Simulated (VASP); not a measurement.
A convergence study with VASP on HgTe (zinc blende): a few settings are varied, all else stays as given below, so the limit is that of these other settings.

```xyz
2
Lattice="0.0000 3.2300 3.2300 3.2300 0.0000 3.2300 3.2300 3.2300 0.0000" Properties=species:S:1:pos:R:3 pbc="T T T"
Hg     0.0000     0.0000     0.0000
Te     1.6150     1.6150     1.6150
```

Level of theory: PBE GGA, VASP's PBE PAW potentials (set 64) (plane waves; VASP). The last row used: 550 eV cut-off, 14×14×14 Γ-centred mesh, second-order Methfessel-Paxton smearing of 0.40 eV, potentials Hg Te.

Unless said otherwise, spin-orbit coupling is left out, though it shifts the bands of the heavy elements here.

```json
[
 {"setting": "ISMEAR = -1, SIGMA = 0.01, 4×4×4 mesh", "E (eV/atom)": "-1.7438", "pressure (GPa)": "4.29", "irreducible k-points": "8"},
 {"setting": "ISMEAR = -1, SIGMA = 0.2, 4×4×4 mesh", "E (eV/atom)": "-1.7427", "pressure (GPa)": "4.35", "irreducible k-points": "8"},
 {"setting": "ISMEAR = 0, SIGMA = 0.01, 4×4×4 mesh", "E (eV/atom)": "-1.7437", "pressure (GPa)": "4.29", "irreducible k-points": "8"},
 {"setting": "ISMEAR = 0, SIGMA = 0.2, 4×4×4 mesh", "E (eV/atom)": "-1.7448", "pressure (GPa)": "4.29", "irreducible k-points": "8"},
 {"setting": "ISMEAR = 1, SIGMA = 0.01, 4×4×4 mesh", "E (eV/atom)": "-1.7437", "pressure (GPa)": "4.29", "irreducible k-points": "8"},
 {"setting": "ISMEAR = 1, SIGMA = 0.2, 4×4×4 mesh", "E (eV/atom)": "-1.7444", "pressure (GPa)": "4.29", "irreducible k-points": "8"},
 {"setting": "ISMEAR = 2, SIGMA = 0.01, 4×4×4 mesh", "E (eV/atom)": "-1.7437", "pressure (GPa)": "4.29", "irreducible k-points": "8"},
 {"setting": "ISMEAR = 2, SIGMA = 0.2, 4×4×4 mesh", "E (eV/atom)": "-1.7443", "pressure (GPa)": "4.29", "irreducible k-points": "8"},
 {"setting": "ISMEAR = -1, SIGMA = 0.05, 8×8×8 mesh", "E (eV/atom)": "-1.7900", "pressure (GPa)": "3.84", "irreducible k-points": "29"},
 {"setting": "ISMEAR = -1, SIGMA = 0.2, 8×8×8 mesh", "E (eV/atom)": "-1.7880", "pressure (GPa)": "3.88", "irreducible k-points": "29"},
 {"setting": "ISMEAR = 0, SIGMA = 0.05, 8×8×8 mesh", "E (eV/atom)": "-1.7900", "pressure (GPa)": "3.84", "irreducible k-points": "29"},
 {"setting": "ISMEAR = 0, SIGMA = 0.2, 8×8×8 mesh", "E (eV/atom)": "[?]", "pressure (GPa)": "3.84", "irreducible k-points": "29"},
 {"setting": "ISMEAR = 1, SIGMA = 0.05, 8×8×8 mesh", "E (eV/atom)": "-1.7900", "pressure (GPa)": "3.84", "irreducible k-points": "29"},
 {"setting": "ISMEAR = 1, SIGMA = 0.2, 8×8×8 mesh", "E (eV/atom)": "-1.7900", "pressure (GPa)": "3.84", "irreducible k-points": "29"},
 {"setting": "ISMEAR = 2, SIGMA = 0.05, 8×8×8 mesh", "E (eV/atom)": "-1.7900", "pressure (GPa)": "3.84", "irreducible k-points": "29"},
 {"setting": "ISMEAR = 2, SIGMA = 0.2, 8×8×8 mesh", "E (eV/atom)": "-1.7900", "pressure (GPa)": "3.83", "irreducible k-points": "29"},
 {"setting": "ISMEAR = -1, SIGMA = 0.05, 14×14×14 mesh", "E (eV/atom)": "-1.7913", "pressure (GPa)": "3.82", "irreducible k-points": "104"},
 {"setting": "ISMEAR = -1, SIGMA = 0.4, 14×14×14 mesh", "E (eV/atom)": "-1.7682", "pressure (GPa)": "4.27", "irreducible k-points": "104"},
 {"setting": "ISMEAR = 0, SIGMA = 0.05, 14×14×14 mesh", "E (eV/atom)": "-1.7913", "pressure (GPa)": "3.82", "irreducible k-points": "104"},
 {"setting": "ISMEAR = 0, SIGMA = 0.4, 14×14×14 mesh", "E (eV/atom)": "[?]", "pressure (GPa)": "3.84", "irreducible k-points": "104"},
 {"setting": "ISMEAR = 1, SIGMA = 0.05, 14×14×14 mesh", "E (eV/atom)": "-1.7913", "pressure (GPa)": "3.82", "irreducible k-points": "104"},
 {"setting": "ISMEAR = 1, SIGMA = 0.4, 14×14×14 mesh", "E (eV/atom)": "-1.7914", "pressure (GPa)": "3.80", "irreducible k-points": "104"},
 {"setting": "ISMEAR = 2, SIGMA = 0.05, 14×14×14 mesh", "E (eV/atom)": "-1.7913", "pressure (GPa)": "3.82", "irreducible k-points": "104"},
 {"setting": "ISMEAR = 2, SIGMA = 0.4, 14×14×14 mesh", "E (eV/atom)": "-1.7913", "pressure (GPa)": "3.82", "irreducible k-points": "104"}
]
```

Question: What belongs in the gaps?

Answer: 
- ISMEAR = 0, SIGMA = 0.4, 14×14×14 mesh, E (eV/atom): -1.7908
- ISMEAR = 0, SIGMA = 0.2, 8×8×8 mesh, E (eV/atom): -1.7901

Left out are rungs that failed or repeat a setting and relaxations that didn't move; long series are thinned to 24 rows.

The compound is HgTe in the zinc blende structure. The cell was not relaxed at this level.
